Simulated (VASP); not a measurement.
OSZICAR of a VASP run on BaTe:

File OSZICAR:
```
       N       E                     dE             d eps       ncg     rms          rms(c)
DAV:   1    -0.221651966353E+03   -0.22165E+03   -0.57387E-06   414   0.112E-02    0.491E-04
DAV:   2    -0.221651966374E+03   -0.21161E-07   -0.21534E-07   312   0.306E-03    0.337E-04
DAV:   3    -0.221651966460E+03   -0.85782E-07   -0.14236E-07   300   0.242E-03    0.290E-04
DAV:   4    -0.221651966250E+03    0.21026E-06   -0.29456E-07   264   0.375E-03
   1 F= -.22165197E+03 E0= -.22165197E+03  d E =-.259313E-16
```

Task: Which electronic solver shows in the log?

Result: It is blocked Davidson (ALGO = Normal, or the opening steps of other solvers). The INCAR had ALGO = Normal.

Task: Can the final energy be trusted as converged?

Result: The calculation finished and met its thresholds. It stopped with EDIFF = 1E-6, NELM = 100 (r2SCAN meta-GGA, plane waves, VASP's PBE PAW potentials (set 64)). That holds for the electronic energy at this fixed geometry: the run is a single point, and forces of up to 0.16 eV/Å remain, so the slab is not fully relaxed at this level.

The cell is a thin slab with vacuum, built from BaTe (rock salt): (110) face.
